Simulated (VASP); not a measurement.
# TiMnF3 (Pm-3m) in VASP: single point with r2SCAN

Aim: the single point of TiMnF3 with r2SCAN.

Everything below comes from runs of VASP 6.6.1. Logs are shortened: lines on timing, memory, paths and dates and some standing lists are left out, and cuts for length are marked.

### Step 1. Starting point

The structure is cubic, space group Pm-3m (No. 221). Conventional cell: a = 3.779 Å, b = 3.779 Å, c = 3.779 Å, α = 90.00°, β = 90.00°, γ = 90.00°. Ti (site symmetry m-3m) is surrounded by 6 F at 1.89 Å. Mn (site symmetry m-3m) has 12 F at 2.67 Å as nearest neighbours. Around F (site symmetry 4/mmm) lie 2 Ti at 1.89 Å.

The cell was built by a generator and needn't be a form met in nature.

### Step 2. Single point, r2SCAN

The input, POSCAR:

```
TiMnF3
1.0
    3.7787819600      0.0000000000      0.0000000000
    0.0000000000      3.7787819600      0.0000000000
    0.0000000000      0.0000000000      3.7787819600
Ti Mn F
1 1 3
Direct
    0.5000000000      0.5000000000      0.5000000000
    0.0000000000      0.0000000000      0.0000000000
    0.5000000000      0.5000000000      0.0000000000
    0.0000000000      0.5000000000      0.5000000000
    0.5000000000      0.0000000000      0.5000000000
```

The input, INCAR.step1:

```
SYSTEM = TiMnF3
ALGO = Normal ; EDIFF = 1E-4
ENCUT = 520 ; GGA = PE
ISMEAR = -5 ; LASPH = .True.
LCHARG = .False. ; LMAXMIX = 4
LREAL = .False. ; LWAVE = .True.
NELM = 100 ; PREC = Accurate
SIGMA = 0.0421
```

The input, INCAR.step2:

```
SYSTEM = TiMnF3
ALGO = Normal ; EDIFF = 1E-6
ENCUT = 520 ; ISIF = 2
ISMEAR = 1 ; ISTART = 1
LASPH = .True. ; LCHARG = .False.
LMAXMIX = 4 ; LMIXTAU = .True.
LORBIT = 10 ; LREAL = .False.
LWAVE = .False. ; METAGGA = R2SCAN
NELM = 100 ; PREC = Accurate
SIGMA = 0.0421
```

The input, KPOINTS:

```
k-points
0
Gamma
  7 7 7
  0 0 0
```

Potentials or basis: VASP PAW PBE potentials, release 64 (Ti_sv, Mn_pv, F).

The run is started by

```console
cat potpaw_PBE.64/Ti_sv/POTCAR potpaw_PBE.64/Mn_pv/POTCAR potpaw_PBE.64/F/POTCAR > POTCAR
cp INCAR.step1 INCAR
mpirun -np 1 vasp_std > vasp.out
cp INCAR.step2 INCAR
mpirun -np 1 vasp_std > vasp.out
```

OUTCAR:

```text
SYSTEM = TiMnF3
   EDIFF = 1E-6
   ENCUT = 520
   ISIF = 2
   ISMEAR = 1
   ISTART = 1
   LASPH = .True.
   LORBIT = 10
   LREAL = .False.
   METAGGA = R2SCAN
   NELM = 100
   PREC = Accurate

 ion  position               nearest neighbor table
   1  0.500  0.500  0.500-   3 1.89   4 1.89   5 1.89   3 1.89   5 1.89   4 1.89
   2  0.000  0.000  0.000-
   3  0.500  0.500  0.000-   1 1.89   1 1.89
   4  0.000  0.500  0.500-   1 1.89   1 1.89
   5  0.500  0.000  0.500-   1 1.89   1 1.89

  LATTYP: Found a simple cubic cell.
 ALAT       =     3.7787819600

  Lattice vectors:

 A1 = (   3.7787819600,   0.0000000000,   0.0000000000)
 A2 = (   0.0000000000,   3.7787819600,   0.0000000000)
 A3 = (   0.0000000000,   0.0000000000,   3.7787819600)

Analysis of symmetry for initial positions (statically):
=====================================================================
 Subroutine PRICEL returns:
 Original cell was already a primitive cell.

 Routine SETGRP: Setting up the symmetry group for a
 simple cubic supercell.

 Subroutine GETGRP returns: Found 48 space group operations
 (whereof 48 operations were pure point group operations)
 out of a pool of 48 trial point group operations.

The static configuration has the point symmetry O_h .

Analysis of symmetry for dynamics (positions and initial velocities):
=====================================================================
 Subroutine PRICEL returns:
 Original cell was already a primitive cell.

 Routine SETGRP: Setting up the symmetry group for a
 simple cubic supercell.

 Subroutine GETGRP returns: Found 48 space group operations
 (whereof 48 operations were pure point group operations)
 out of a pool of 48 trial point group operations.

The dynamic configuration has the point symmetry O_h .

 Subroutine INISYM returns: Found 48 space group operations
 (whereof 48 operations are pure point group operations),
 and found     1 'primitive' translations

----------------------------------------------------------------------------------------

                                     Primitive cell

  volume of cell :      53.9580

  direct lattice vectors                    reciprocal lattice vectors
     3.778781960  0.000000000  0.000000000     0.264635539  0.000000000  0.000000000
     0.000000000  3.778781960  0.000000000     0.000000000  0.264635539  0.000000000
     0.000000000  0.000000000  3.778781960     0.000000000  0.000000000  0.264635539

  length of vectors
     3.778781960  3.778781960  3.778781960     0.264635539  0.264635539  0.264635539

  position of ions in fractional coordinates (direct lattice)
     0.500000000  0.500000000  0.500000000
     0.000000000  0.000000000  0.000000000
     0.500000000  0.500000000  0.000000000
     0.000000000  0.500000000  0.500000000
     0.500000000  0.000000000  0.500000000

  ion indices of the primitive-cell ions
   primitive index   ion index
                 1           1
                 2           2
                 3           3
                 4           4
                 5           5

----------------------------------------------------------------------------------------

 KPOINTS: k-points

Automatic generation of k-mesh.
 Grid dimensions read from file:
 generate k-points for:    7    7    7

 Generating k-lattice:

  Cartesian coordinates                     Fractional coordinates (reciprocal lattice)
     0.037805077  0.000000000  0.000000000     0.142857143  0.000000000  0.000000000
     0.000000000  0.037805077  0.000000000     0.000000000  0.142857143  0.000000000
     0.000000000  0.000000000  0.037805077     0.000000000  0.000000000  0.142857143

  Length of vectors
     0.037805077  0.037805077  0.037805077

  Shift w.r.t. Gamma in fractional coordinates (k-lattice)
     0.000000000  0.000000000  0.000000000

 Subroutine IBZKPT returns following result:
 ===========================================

 Found     20 irreducible k-points:

 Following reciprocal coordinates:
            Coordinates               Weight
  0.000000  0.000000  0.000000      1.000000
  0.142857  0.000000  0.000000      6.000000
  0.285714  0.000000  0.000000      6.000000
  0.428571  0.000000  0.000000      6.000000
  0.142857  0.142857  0.000000     12.000000
  0.285714  0.142857  0.000000     24.000000
[... 12 lines left out ...]
  0.428571  0.428571  0.285714     24.000000
  0.428571  0.428571  0.428571      8.000000
   k-points           NKPTS =     20   k-points in BZ     NKDIM =     20   number of bands    NBANDS=     27
   number of dos      NEDOS =    301   number of ions     NIONS =      5
   total plane-waves  NPLWV =  21952
   dimension x,y,z NGX =    28 NGY =   28 NGZ =   28
   dimension x,y,z NGXF=    56 NGYF=   56 NGZF=   56
   ions per type =               1   1   3
   NGX,Y,Z   is equivalent  to a cutoff of  12.32, 12.32, 12.32 a.u.
   NGXF,Y,Z  is equivalent  to a cutoff of  24.64, 24.64, 24.64 a.u.
 SYSTEM =  TiMnF3
   PREC   = accura    normal or accurate (medium, high low for compatibility)
   ISTART =      1    job   : 0-new  1-cont  2-samecut
   ICHARG =      0    charge: 1-file 2-atom 10-const
   ISPIN  =      1    spin polarized calculation?
   LNONCOLLINEAR =      F non collinear calculations
   LSORBIT =      F    spin-orbit coupling
   LASPH  =      T    aspherical Exc in radial PAW
   ENCUT  =  520.0 eV  38.22 Ry    6.18 a.u.   7.03  7.03  7.03*2*pi/ulx,y,z
   NELM   =    100;   NELMIN=  2; NELMDL=  0     # of ELM steps
   EDIFF  = 0.1E-05   stopping-criterion for ELM
   LREAL  =      F    real-space projection
   EDIFFG = 0.1E-04   stopping-criterion for IOM
   NSW    =      0    number of steps for IOM
   IBRION =     -1    ionic relax: 0-MD 1-quasi-New 2-CG
   NFREE  =      0    steps in history (QN), initial steepest desc. (CG)
   ISIF   =      2    stress and relaxation
   ISYM   =      2    0-nonsym 1-usesym 2-fastsym
   POTIM  = 0.5000    time-step for ionic-motion
   TEBEG  =    0.0;   TEEND  =   0.0 temperature during run
   PSTRESS=    0.0 pullay stress
   NELECT =      46.0000    total number of electrons
   NUPDOWN=      -1.0000    fix difference up-down
   EMIN   =  10.00;   EMAX   =-10.00  energy-range for DOS
   EFERMI =   0.00;   METHOD = LEGACY
   ISMEAR =     1;   SIGMA  =   0.04  broadening in eV -4-tet -1-fermi 0-gaus
   EFERMI_NEDOS =   21; number of points for ismear=-14 and -15
   IALGO  =     38    algorithm
   IMIX   =      4    mixing-type and parameters
     AMIX     =   0.40;   BMIX     =  1.00
     AMIX_MAG =   1.60;   BMIX_MAG =  1.00
  volume/ion in A,a.u.               =      10.79        72.83
  Fermi-wavevector in a.u.,A,eV,Ry     =   1.552300  2.933421 32.785071  2.409635
  Thomas-Fermi vector in A             =   2.656695
   LORBIT       =     10    0 simple, 1 ext, 2 COOP (PROOUT), +10 PAW based schemes
   METAGGA = R2SCAN    functional components
   LHFCALC =     F    Hartree Fock is set to
   AEXX    =    0.0000 exact exchange contribution
   IVDW    =     0    specifies the selected vdW correction
   LEPSILON=     F    determine dielectric tensor
   LRPA    =     F    only Hartree local field effects (RPA)
 non-spin polarized calculation
 Methfessel and Paxton  Order N= 1 SIGMA  =   0.04
  energy-cutoff  :      520.00
  volume of cell :       53.96
 maximum number of plane-waves:      1467
   NGX = 15   NGY = 15   NGZ = 15

 number of electron      45.9999986 magnetization

 Free energy of the ion-electron system (eV)
  ---------------------------------------------------
  ext. energy  EPLUGINS =         0.00000000
  ---------------------------------------------------
  free energy    TOTEN  =       -42.06018688 eV

  energy without entropy =      -42.05717530  energy(sigma->0) =      -42.05918302

 E-fermi :   8.2283     XC(G=0): -12.0662

 val. band max:        8.2277782171   @ k =   0.4286   0.1429   0.1429
 cond. band min:       8.2304593182   @ k =   0.2857   0.2857   0.1429
 fundamental gap:      0.0026811011
 Fermi energy:         8.2282662828

 k-point     1 :       0.0000    0.0000    0.0000
  band No.  band energies     occupation
      1     -52.8341      2.00000
      2     -40.6935      2.00000
      3     -40.6935      2.00000
      4     -40.6935      2.00000
      5     -28.2345      2.00000
      6     -28.2345      2.00000
[... 19 lines left out ...]
     26       8.6897     -0.00000
     27       8.6897     -0.00000

 k-point     2 :       0.1429    0.0000    0.0000
  band No.  band energies     occupation
      1     -52.8331      2.00000
      2     -40.6942      2.00000
      3     -40.6934      2.00000
      4     -40.6934      2.00000
      5     -28.3144      2.00000
      6     -28.2334      2.00000
[... 19 lines left out ...]
     26       8.6146     -0.00000
     27       8.7259     -0.00000

 k-point     3 :       0.2857    0.0000    0.0000
  band No.  band energies     occupation
      1     -52.8308      2.00000
      2     -40.6958      2.00000
      3     -40.6933      2.00000
      4     -40.6933      2.00000
      5     -28.4839      2.00000
      6     -28.2312      2.00000
[... 474 lines left out ...]
      1     -52.8206      2.00000
      2     -40.6965      2.00000
      3     -40.6964      2.00000
      4     -40.6951      2.00000
      5     -28.6002      2.00000
      6     -28.5997      2.00000
[... 19 lines left out ...]
     26       9.3513      0.00000
     27       9.5194      0.00000

 k-point    20 :       0.4286    0.4286    0.4286
  band No.  band energies     occupation
      1     -52.8187      2.00000
      2     -40.6963      2.00000
      3     -40.6963      2.00000
      4     -40.6963      2.00000
      5     -28.5982      2.00000
      6     -28.5976      2.00000
[... 19 lines left out ...]
     26       9.5887      0.00000
     27       9.5887      0.00000

------------------------ aborting loop because EDIFF is reached ----------------------------------------

  FORCE on cell =-STRESS in cart. coord.  units (eV):
  Direction    XX          YY          ZZ          XY          YZ          ZX
  --------------------------------------------------------------------------------------
  -------------------------------------------------------------------------------------
  Total        8.8208944      8.8208944      8.8208944      0.0000000      0.0000000     -0.0000000
  in kB      261.9194225    261.9194225    261.9194225      0.0000000      0.0000000     -0.0000000
  external PRESSURE =     261.9194225 kB  Pullay stress =       0.0000000 kB

 VOLUME and BASIS-vectors are now :
 -----------------------------------------------------------------------------
  energy-cutoff  :      520.00
  volume of cell :       53.96
      direct lattice vectors                 reciprocal lattice vectors
     3.778781960  0.000000000  0.000000000     0.264635539  0.000000000  0.000000000
     0.000000000  3.778781960  0.000000000     0.000000000  0.264635539  0.000000000
     0.000000000  0.000000000  3.778781960     0.000000000  0.000000000  0.264635539

 POSITION                                       TOTAL-FORCE (eV/Angst)
 -----------------------------------------------------------------------------------
      1.88939      1.88939      1.88939         0.000000      0.000000      0.000000
      0.00000      0.00000      0.00000         0.000000      0.000000      0.000000
      1.88939      1.88939      0.00000         0.000000      0.000000      0.000000
      0.00000      1.88939      1.88939         0.000000      0.000000      0.000000
      1.88939      0.00000      1.88939         0.000000      0.000000      0.000000
 -----------------------------------------------------------------------------------
    total drift:                                0.000000      0.000000      0.000000

  FREE ENERGIE OF THE ION-ELECTRON SYSTEM (eV)
  ---------------------------------------------------
  free  energy   TOTEN  =       -42.0601868828 eV

  energy  without entropy=      -42.0571753040  energy(sigma->0) =      -42.05918302

 total charge

# of ion       s       p       d       tot
------------------------------------------
    1        2.176   6.244   2.029  10.449
    2        0.148   6.023   5.410  11.581
    3        1.760   4.421   0.000   6.181
    4        1.760   4.421   0.000   6.181
    5        1.760   4.421   0.000   6.181
--------------------------------------------------
tot          7.603  25.531   7.439  40.572
```

Run time: 2 min. Hardware: 1 thread of AMD EPYC 9R14 (Zen 4), shared host; peak memory 0.16 GiB.

Results:

| Quantity | Value |
| --- | --- |
| Free energy | -42.0602 eV |
| Pressure | 26.2 GPa |
| Band gap on the k mesh | none (metal or under the smearing width) |
| Valence electrons inside the program's atomic spheres | Ti 10.45; Mn 11.58; F 6.18 |

Caveat: so large a pressure means that the cell lies far from this level's equilibrium, or that cutoff or potentials fall short; the potentials were made for another functional, which shifts forces and pressure; the run has no spin polarisation; semilocal functionals often make such compounds metallic where correlation or magnetic order opens a gap, which also shifts bond lengths.
